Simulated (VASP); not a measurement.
Calculation: PBEsol GGA, VASP's PBE PAW potentials (set 64) (plane waves; VASP 6.6.1).

VASP ran on this input.

INCAR:
```
ALGO = Normal
CSHIFT = 0.1
EDIFF = 1E-7
ENCUT = 400
GGA = PS
ISMEAR = 0
LASPH = .TRUE.
LCHARG = .FALSE.
LMAXMIX = 6
LOPTICS = .TRUE.
LREAL = .FALSE.
LWAVE = .FALSE.
NBANDS = 45
NEDOS = 1001
NELM = 100
PREC = Accurate
SIGMA = 0.01
SYSTEM = HfSe2
```

File KPOINTS:
```
kpoints
0
gamma
  10 10 6
0 0 0
```

File POSCAR:
```
HfSe2
1
    1.8529768545    -3.2094498023     0.0000000000
    1.8529768545     3.2094498023     0.0000000000
    0.0000000000     0.0000000000     6.1690674491
Hf Se
1 2
Direct
  0.0000000000   0.0000000000   0.0000000000
  0.3333330000   0.6666670000   0.2549009723
  0.6666670000   0.3333330000   0.7450990277
```

POTCAR, in this order: Hf_pv Se (PBE.64 set). Program: vasp_std.

What VASP printed:

OSZICAR:
```
       N       E                     dE             d eps       ncg     rms          rms(c)
DAV:   1     0.889763713687E+02    0.88976E+02   -0.72742E+03  6488   0.348E+02
DAV:   2    -0.188515768511E+02   -0.10783E+03   -0.10171E+03  7788   0.118E+02
DAV:   3    -0.234579985377E+02   -0.46064E+01   -0.45653E+01  7795   0.203E+01
DAV:   4    -0.234834702186E+02   -0.25472E-01   -0.25468E-01  7561   0.161E+00
DAV:   5    -0.234836254820E+02   -0.15526E-03   -0.15526E-03  7625   0.118E-01    0.481E+01
DAV:   6    -0.223157340641E+02    0.11679E+01   -0.15437E+00  7209   0.321E+00    0.343E+01
DAV:   7    -0.222416943193E+02    0.74040E-01   -0.38984E-01  7111   0.250E+00    0.228E+00
DAV:   8    -0.222049283451E+02    0.36766E-01   -0.54640E-02  7094   0.839E-01    0.118E+00
DAV:   9    -0.222010729134E+02    0.38554E-02   -0.91249E-03  7256   0.382E-01    0.513E-01
DAV:  10    -0.222011653382E+02   -0.92425E-04   -0.19252E-03  7343   0.117E-01    0.108E-01
DAV:  11    -0.222011774209E+02   -0.12083E-04   -0.21034E-05  7625   0.144E-02    0.181E-01
DAV:  12    -0.222011688152E+02    0.86056E-05   -0.79538E-06  7310   0.116E-02    0.568E-03
DAV:  13    -0.222011694384E+02   -0.62313E-06   -0.23145E-06  7506   0.407E-03    0.142E-02
DAV:  14    -0.222011693105E+02    0.12781E-06   -0.16281E-07  7363   0.113E-03    0.247E-03
DAV:  15    -0.222011693533E+02   -0.42770E-07   -0.15373E-08  6120   0.365E-04
   1 F= -.22201169E+02 E0= -.22201169E+02  d E =-.248834E-36
 imaginary and real dielectric function
```

File OUTCAR:
```
------------------------ aborting loop because EDIFF is reached ----------------------------------------
  FORCE on cell =-STRESS in cart. coord.  units (eV):
  Direction    XX          YY          ZZ          XY          YZ          ZX
  --------------------------------------------------------------------------------------
  Total       -0.0757314     -0.0757314      0.0460613      0.0000000      0.0000000      0.0000000
  in kB       -1.6536239     -1.6536236      1.0057645      0.0000000      0.0000000      0.0000000
  external PRESSURE =      -0.7671610 kB  Pullay stress =       0.0000000 kB
  volume of cell :       73.38
      direct lattice vectors                 reciprocal lattice vectors
     1.852976855 -3.209449802  0.000000000     0.269836074 -0.155789942  0.000000000
     1.852976855  3.209449802  0.000000000     0.269836074  0.155789942  0.000000000
     0.000000000  0.000000000  6.169067449     0.000000000  0.000000000  0.162099054
 POSITION                                       TOTAL-FORCE (eV/Angst)
 -----------------------------------------------------------------------------------
      0.00000      0.00000      0.00000         0.000000      0.000000      0.000000
      1.85298      1.06982      1.57250        -0.000000     -0.000000      0.003651
      1.85298     -1.06982      4.59657         0.000000      0.000000     -0.003651
 -----------------------------------------------------------------------------------
    total drift:                               -0.000000     -0.000000      0.000000
  FREE ENERGIE OF THE ION-ELECTRON SYSTEM (eV)
  ---------------------------------------------------
  free  energy   TOTEN  =       -22.2011693533 eV

  energy  without entropy=      -22.2011693533  energy(sigma->0) =      -22.20116935

 plasma frequency squared (from intraband transitions) (eV^2)
  --------------------------------------------------------------------------------------
       0.000       0.000       0.000
       0.000       0.000       0.000
      -0.000       0.000       0.000

 plasma frequency squared (from interband transitions, int dw w eps(2)(w)) (eV^2)
  --------------------------------------------------------------------------------------
     453.362       0.000       0.000      -0.000      -0.000       0.000
       0.000       0.000     453.362       0.000      -0.000       0.000
      -0.000      -0.000      -0.000      -0.000     451.745       0.000
```
(Selected blocks of OUTCAR.)

The dielectric response may not be converged in the k-mesh; for small gaps it tends to come out too large. Without a dispersion term in the relaxation, distances and binding between the weakly bound layers, chains or molecules are unreliable, and so is what depends on them.

The compound is HfSe2 in the 1T layered structure. It was relaxed first.
